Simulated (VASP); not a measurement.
These are PBE GGA, VASP's PBE PAW potentials (set 64) (plane waves; VASP) values and carry that method's errors.

The input files of a VASP run:

INCAR:
```
LWAVE = .False.
SYSTEM = MgO
ISIF = 2
NELM = 100   ! most electronic steps
LREAL = .False.   ! projection in real space or not
ENCUT = 600   ! plane-wave cut-off (eV)
LCHARG = .False.
EDIFF = 1E-7
PREC = Accurate
ALGO = Normal   ! blocked Davidson
SIGMA = 0.05   ! width (eV)
LASPH = .True.
GGA = PE   ! PBE
ISMEAR = 0   ! Gaussian
```

KPOINTS:
```
K-points
0
G
10 10 10
```

File POSCAR:
```
MgO
1
    0.0000000000     2.1234462331     2.1234462331
    2.1234462331     0.0000000000     2.1234462331
    2.1234462331     2.1234462331     0.0000000000
Mg O
1 1
Direct
  0.0000000000   0.0000000000   0.0000000000
  0.5117733143   0.5117733143   0.4882266857
```

POTCAR, in this order: Mg O (PBE.64 set). Program: vasp_std.

The resulting files:

### OSZICAR
```
       N       E                     dE             d eps       ncg     rms          rms(c)
DAV:   1     0.197043425475E+02    0.19704E+02   -0.52106E+03  1824   0.100E+03
DAV:   2    -0.129755082317E+02   -0.32680E+02   -0.31271E+02  2016   0.155E+02
DAV:   3    -0.134670376245E+02   -0.49153E+00   -0.49153E+00  2016   0.221E+01
DAV:   4    -0.134679444706E+02   -0.90685E-03   -0.90685E-03  2272   0.854E-01
DAV:   5    -0.134679449274E+02   -0.45683E-06   -0.45683E-06  2120   0.157E-02    0.720E+00
DAV:   6    -0.119306724597E+02    0.15373E+01   -0.10276E+01  1632   0.225E+01    0.232E+00
DAV:   7    -0.119146835543E+02    0.15989E-01   -0.53037E-02  1744   0.276E+00    0.132E+00
DAV:   8    -0.119087956375E+02    0.58879E-02   -0.26477E-02  1632   0.248E+00    0.166E-01
DAV:   9    -0.119086729842E+02    0.12265E-03   -0.51395E-04  2472   0.207E-01    0.736E-02
DAV:  10    -0.119087821114E+02   -0.10913E-03   -0.13559E-04  1656   0.126E-01    0.524E-03
DAV:  11    -0.119087822483E+02   -0.13694E-06   -0.13147E-06  2504   0.127E-02    0.290E-03
DAV:  12    -0.119087823523E+02   -0.10397E-06   -0.28530E-07  1728   0.593E-03    0.102E-03
DAV:  13    -0.119087823009E+02    0.51375E-07   -0.25226E-08  1000   0.206E-03
   1 F= -.11908782E+02 E0= -.11908782E+02  d E =-.118736E-12
```

File OUTCAR:
```
------------------------ aborting loop because EDIFF is reached ----------------------------------------
  FORCE on cell =-STRESS in cart. coord.  units (eV):
  Direction    XX          YY          ZZ          XY          YZ          ZX
  --------------------------------------------------------------------------------------
  Total       -0.0348108     -0.0348108      0.0638612      0.0000000     -0.0000000      0.0000000
  in kB       -2.9125295     -2.9125295      5.3431065      0.0000000     -0.0000000      0.0000000
  external PRESSURE =      -0.1606508 kB  Pullay stress =       0.0000000 kB
  volume of cell :       19.15
      direct lattice vectors                 reciprocal lattice vectors
     0.000000000  2.123446233  2.123446233    -0.235466287  0.235466287  0.235466287
     2.123446233  0.000000000  2.123446233     0.235466287 -0.235466287  0.235466287
     2.123446233  2.123446233  0.000000000     0.235466287  0.235466287 -0.235466287
 POSITION                                       TOTAL-FORCE (eV/Angst)
 -----------------------------------------------------------------------------------
      0.00000      0.00000      0.00000         0.000000      0.000000      0.249844
      2.12345      2.12345      2.17345         0.000000      0.000000     -0.249844
 -----------------------------------------------------------------------------------
    total drift:                               -0.000000     -0.000000     -0.000026
  FREE ENERGIE OF THE ION-ELECTRON SYSTEM (eV)
  ---------------------------------------------------
  free  energy   TOTEN  =       -11.9087823009 eV

  energy  without entropy=      -11.9087823009  energy(sigma->0) =      -11.90878230
```
(Selected blocks of OUTCAR.)

The compound is MgO in the rock salt structure. This cell was strained or had an atom moved on purpose.
